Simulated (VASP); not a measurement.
# Li (Fm-3m) in VASP: notebook, part 2 of 2

VASP 6.6.1.

### Step 3. Single point, BLYP (17.62 Å³/atom)

This run uses another cell than the first one, of 17.62 Å³/atom.

INCAR

```
  AGGAC = 1.0
  AGGAX = 1.0
  ALDAC = 0.0
  ALDAX = 1.0
  ALGO = Normal
  EDIFF = 1E-6
  ENCUT = 520
  GGA = B5
  ISIF = 2
  ISMEAR = -1
  LASPH = True
  LCHARG = False
  LREAL = False
  LWAVE = False
  NBANDS = 8
  NELM = 100
  PREC = Accurate
  SIGMA = 0.1
```

KPOINTS

```
k-points
0
Gamma
  14 14 14
```

POSCAR

```
Li
1.0
    0.0000000000      2.0652337604      2.0652337604
    2.0652337604      0.0000000000      2.0652337604
    2.0652337604      2.0652337604      0.0000000000
Li
1
Direct
    0.0000000000      0.0000000000      0.0000000000
```

Potentials or basis: VASP PAW PBE potentials, release 64 (Li_sv).

Launch:

```bash
> cat potpaw_PBE.64/Li_sv/POTCAR > POTCAR
> mpirun -np 1 vasp_std > vasp.out
```

OUTCAR:

```text
EDIFF = 1E-6
   ENCUT = 520
   GGA = B5
   ISIF = 2
   ISMEAR = -1
   LASPH = True
   LREAL = False
   NELM = 100
   PREC = Accurate

 ion  position               nearest neighbor table
   1  0.000  0.000  0.000-

  LATTYP: Found a face centered cubic cell.
 ALAT       =     4.1304675208

  Lattice vectors:

 A1 = (   0.0000000000,   2.0652337604,   2.0652337604)
 A2 = (   2.0652337604,   0.0000000000,   2.0652337604)
 A3 = (   2.0652337604,   2.0652337604,   0.0000000000)

Analysis of symmetry for initial positions (statically):
=====================================================================
 Subroutine PRICEL returns:
 Original cell was already a primitive cell.

 Routine SETGRP: Setting up the symmetry group for a
 face centered cubic supercell.

 Subroutine GETGRP returns: Found 48 space group operations
 (whereof 48 operations were pure point group operations)
 out of a pool of 48 trial point group operations.

The static configuration has the point symmetry O_h .

Analysis of symmetry for dynamics (positions and initial velocities):
=====================================================================
 Subroutine PRICEL returns:
[... 153 lines left out ...]
  energy without entropy =       -1.55038700  energy(sigma->0) =       -1.55718166

 E-fermi :   1.4342     XC(G=0):  -6.9994

 val. band max:        1.4281083034   @ k =   0.5000   0.0714   0.0000
 cond. band min:       1.4936011858   @ k =   0.5000   0.3571   0.1429
 fundamental gap:      0.0654928824
 Fermi energy:         1.4342025004

 k-point     1 :       0.0000    0.0000    0.0000
  band No.  band energies     occupation
      1     -45.5445      2.00000
      2      -2.2456      2.00000
      3      17.0024      0.00000
      4      17.0024      0.00000
      5      17.0025      0.00000
      6      21.4860      0.00000
      7      21.4860      0.00000
      8      21.4860      0.00000
[... 243 lines left out ...]
 k-point    24 :       0.2857    0.1429    0.0000
  band No.  band energies     occupation
      1     -45.5268      2.00000
      2      -0.8461      2.00000
      3      10.7705      0.00000
      4      13.5566      0.00000
      5      16.0033      0.00000
      6      17.4493      0.00000
      7      19.6677      0.00000
      8      25.1549      0.00000

 [... further k-points ...]
[... 5 lines left out ...]
  --------------------------------------------------------------------------------------
  -------------------------------------------------------------------------------------
  Total        0.2272169      0.2272169      0.2272169      0.0000000      0.0000000     -0.0000000
  in kB       20.6639631     20.6639631     20.6639631      0.0000000      0.0000000     -0.0000000
  external PRESSURE =      20.6639631 kB  Pullay stress =       0.0000000 kB

 VOLUME and BASIS-vectors are now :
 -----------------------------------------------------------------------------
  energy-cutoff  :      520.00
  volume of cell :       17.62
      direct lattice vectors                 reciprocal lattice vectors
     0.000000000  2.065233760  2.065233760    -0.242103344  0.242103344  0.242103344
     2.065233760  0.000000000  2.065233760     0.242103344 -0.242103344  0.242103344
     2.065233760  2.065233760  0.000000000     0.242103344  0.242103344 -0.242103344

 POSITION                                       TOTAL-FORCE (eV/Angst)
 -----------------------------------------------------------------------------------
      0.00000      0.00000      0.00000        -0.000000     -0.000000     -0.000000
 -----------------------------------------------------------------------------------
    total drift:                               -0.000000      0.000000     -0.000000

  FREE ENERGIE OF THE ION-ELECTRON SYSTEM (eV)
  ---------------------------------------------------
  free  energy   TOTEN  =        -1.5639763232 eV

  energy  without entropy=       -1.5503869973  energy(sigma->0) =       -1.55718166
```

Wall time 6.1 s (1 thread of Intel Xeon Platinum 8488C (Sapphire Rapids), shared host); peak memory 0.13 GiB.

Results:

```yaml
Free_energy: -1.5640 eV
Band_gap_on_the_k_mesh: zero (an odd number of electrons rules out a gap without spin polarisation)
```

Caveat: the cutoff is under 1.25 times the usual one of these potentials, so pressure, stress and relaxed cells hold a basis-set (Pulay) error; the PAW data sets were made with another functional, which shifts forces and pressure a little.

### Step 4. Single point, BLYP (18.42 Å³/atom)

This run uses another cell than the first one, of 18.42 Å³/atom.

INCAR

```
SYSTEM = Li
PREC = Accurate ; ENCUT = 520
EDIFF = 1E-6 ; ISMEAR = -1
SIGMA = 0.1 ; LREAL = .False.
LASPH = .True. ; NELM = 100
ALGO = Normal ; ISIF = 2
LWAVE = .False. ; LCHARG = .False.
GGA = B5 ; ALDAX = 1.0
AGGAX = 1.0 ; AGGAC = 1.0
ALDAC = 0.0 ; NBANDS = 8
```

KPOINTS

```
Automatic mesh
0
Gamma
  14 14 14
  0 0 0
```

POSCAR

```
Li
1.0
    0.0000000000      2.0960626900      2.0960626900
    2.0960626900      0.0000000000      2.0960626900
    2.0960626900      2.0960626900      0.0000000000
Li
1
Direct
    0.0000000000      0.0000000000      0.0000000000
```

Potentials or basis: VASP PAW PBE potentials, release 64 (Li_sv).

Launch:

```bash
> cat potpaw_PBE.64/Li_sv/POTCAR > POTCAR
> mpirun -np 1 vasp_std > vasp.out
```

OUTCAR:

```text
SYSTEM = Li
   PREC = Accurate
   ENCUT = 520
   EDIFF = 1E-6
   ISMEAR = -1
   LREAL = .False.
   LASPH = .True.
   NELM = 100
   ISIF = 2
   GGA = B5

 ion  position               nearest neighbor table
   1  0.000  0.000  0.000-

  LATTYP: Found a face centered cubic cell.
 ALAT       =     4.1921253800

  Lattice vectors:

 A1 = (   0.0000000000,   2.0960626900,   2.0960626900)
 A2 = (   2.0960626900,   0.0000000000,   2.0960626900)
 A3 = (   2.0960626900,   2.0960626900,   0.0000000000)

Analysis of symmetry for initial positions (statically):
[... 435 lines left out ...]
      3      10.3533      0.00000
      4      13.0567      0.00000
      5      15.3997      0.00000
      6      16.8592      0.00000
      7      19.0060      0.00000
      8      24.3280      0.00000

 [... further k-points ...]
[... 5 lines left out ...]
  --------------------------------------------------------------------------------------
  -------------------------------------------------------------------------------------
  Total        0.1387294      0.1387294      0.1387294     -0.0000000     -0.0000000     -0.0000000
  in kB       12.0680280     12.0680280     12.0680280     -0.0000000     -0.0000000     -0.0000000
  external PRESSURE =      12.0680280 kB  Pullay stress =       0.0000000 kB

 VOLUME and BASIS-vectors are now :
 -----------------------------------------------------------------------------
  energy-cutoff  :      520.00
  volume of cell :       18.42
      direct lattice vectors                 reciprocal lattice vectors
     0.000000000  2.096062690  2.096062690    -0.238542484  0.238542484  0.238542484
     2.096062690  0.000000000  2.096062690     0.238542484 -0.238542484  0.238542484
     2.096062690  2.096062690  0.000000000     0.238542484  0.238542484 -0.238542484

 POSITION                                       TOTAL-FORCE (eV/Angst)
 -----------------------------------------------------------------------------------
      0.00000      0.00000      0.00000         0.000000      0.000000      0.000000
 -----------------------------------------------------------------------------------
    total drift:                               -0.000000      0.000000     -0.000000

  FREE ENERGIE OF THE ION-ELECTRON SYSTEM (eV)
  ---------------------------------------------------
  free  energy   TOTEN  =        -1.5728319682 eV

  energy  without entropy=       -1.5589573892  energy(sigma->0) =       -1.56589468
```

OSZICAR:

```text
N       E                     dE             d eps       ncg     rms          rms(c)
DAV:   1     0.241809342487E+00    0.24181E+00   -0.73961E+02  1704   0.261E+02
DAV:   2    -0.153902590544E+01   -0.17808E+01   -0.17358E+01  2448   0.351E+01
DAV:   3    -0.156918508384E+01   -0.30159E-01   -0.30156E-01  1880   0.322E+00
DAV:   4    -0.156962331729E+01   -0.43823E-03   -0.43823E-03  2584   0.320E-01
DAV:   5    -0.156962914550E+01   -0.58282E-05   -0.58282E-05  2048   0.163E-02    0.168E-01
DAV:   6    -0.157102402629E+01   -0.13949E-02   -0.65973E-04  1904   0.152E-01    0.108E-01
DAV:   7    -0.157279439972E+01   -0.17704E-02   -0.22744E-03  1712   0.299E-01    0.162E-02
DAV:   8    -0.157283150401E+01   -0.37104E-04   -0.12264E-04  2360   0.719E-02    0.406E-03
DAV:   9    -0.157283196821E+01   -0.46420E-06   -0.54015E-06  2296   0.117E-02
   1 F= -.15728320E+01 E0= -.15658947E+01  d E =-.138746E-01
```

It took 6 s on 1 thread of Intel Xeon Platinum 8488C (Sapphire Rapids), shared host; peak memory 0.13 GiB.

Results:

* Free energy: -1.5728 eV
* Band gap on the k mesh: zero (an odd number of electrons rules out a gap without spin polarisation)

Caveat: the cutoff is under 1.25 times the usual one of these potentials, so pressure, stress and relaxed cells hold a basis-set (Pulay) error; the PAW data sets were made with another functional, which shifts forces and pressure a little.

### Step 5. Single point, BLYP (19.22 Å³/atom)

This run uses another cell than the first one, of 19.22 Å³/atom.

INCAR

```
AGGAC = 1.0
AGGAX = 1.0
ALDAC = 0.0
ALDAX = 1.0
ALGO = Normal
EDIFF = 1E-6
ENCUT = 520
GGA = B5
ISIF = 2
ISMEAR = -1
LASPH = True
LCHARG = False
LREAL = False
LWAVE = False
NBANDS = 8
NELM = 60
PREC = Accurate
SIGMA = 0.1
```

KPOINTS

```
k-points
0
Gamma
  14 14 14
```

POSCAR

```
Li
1.0
    0.0000000000      2.1260104888      2.1260104888
    2.1260104888      0.0000000000      2.1260104888
    2.1260104888      2.1260104888      0.0000000000
Li
1
Direct
    0.0000000000      0.0000000000      0.0000000000
```

Launch:

```bash
> cat potpaw_PBE.64/Li_sv/POTCAR > POTCAR
> mpirun -np 1 vasp_std > vasp.out
```

Run time: 6.1 s. Hardware: 1 thread of Intel Xeon Platinum 8488C (Sapphire Rapids), shared host; peak memory 0.13 GiB.

Results (log left out):

| Property | Result |
| --- | --- |
| Free energy | -1.5777 eV |
| Band gap on the k mesh | zero (an odd number of electrons rules out a gap without spin polarisation) |

Levels at points of the mesh, in eV from the Fermi level:
| k point | band 1 | band 2 | band 3 | band 4 | band 5 |
| --- | --- | --- | --- | --- | --- |
| (0.00, 0.00, 0.00) | -47.12 | -3.58 | 14.63 | 14.63 | 14.63 |
| (0.50, 0.00, 0.00) | -47.10 | -0.02 | 3.14 | 12.90 | 12.90 |
| (0.50, 0.50, 0.00) | -47.09 | 1.57 | 4.95 | 8.65 | 8.65 |

Caveat: the cutoff is under 1.25 times the usual one of these potentials, so pressure, stress and relaxed cells hold a basis-set (Pulay) error; the PAW data sets were made with another functional, which shifts forces and pressure a little.

### Step 6. Overview

```tsv
cell	k mesh	gap on the mesh (eV)
a = 3.048 Å, angles 60.0°, 1 atom	12 × 12 × 12	none
a = 2.921 Å, angles 60.0°, 1 atom	14 × 14 × 14	none
a = 2.964 Å, angles 60.0°, 1 atom	14 × 14 × 14	none
a = 3.007 Å, angles 60.0°, 1 atom	14 × 14 × 14	none
```

Alike in all rows: task single point; level BLYP; potentials or basis VASP PAW PBE potentials, release 64 (Li_sv); no spin polarisation; cutoff (eV) 520; smearing fermi-dirac 0.1 eV.

Caveats: the cutoff is under 1.25 times the usual one of these potentials, so pressure, stress and relaxed cells hold a basis-set (Pulay) error; the PAW data sets were made with another functional, which shifts forces and pressure a little.

Total energies depend on the potentials used, so only differences within one code and one set of settings carry meaning.
